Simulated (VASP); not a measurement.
Data:

```xyz
2
Lattice="0.0000 2.2626 2.2626 2.2626 0.0000 2.2626 2.2626 2.2626 0.0000" Properties=species:S:1:pos:R:3 pbc="T T T"
Nb     0.0000     0.0000     0.0000
C      2.2626     2.2626     2.2626
```

Method: r2SCAN meta-GGA, VASP's PBE PAW potentials (set 64) (plane waves; VASP). Run with 520 eV cut-off, 14×14×14 Γ-centred mesh, first-order Methfessel-Paxton smearing of 0.10 eV, potentials Nb_sv C.

Q: Give the stress tensor in GPa (positive for a compressed cell).

A: 
```
-8.62   0.00   0.00
 0.00  -8.62   0.00
 0.00   0.00  -8.62
```
The pressure is its mean diagonal, -8.62 GPa.

The compound is NbC in the rock salt structure. This cell is one point of a volume scan, at 1.03 of the reference volume. The electron count is odd and the run is not spin-polarised, which forces a metal. VASP warned that the highest band is occupied, so more bands are needed.
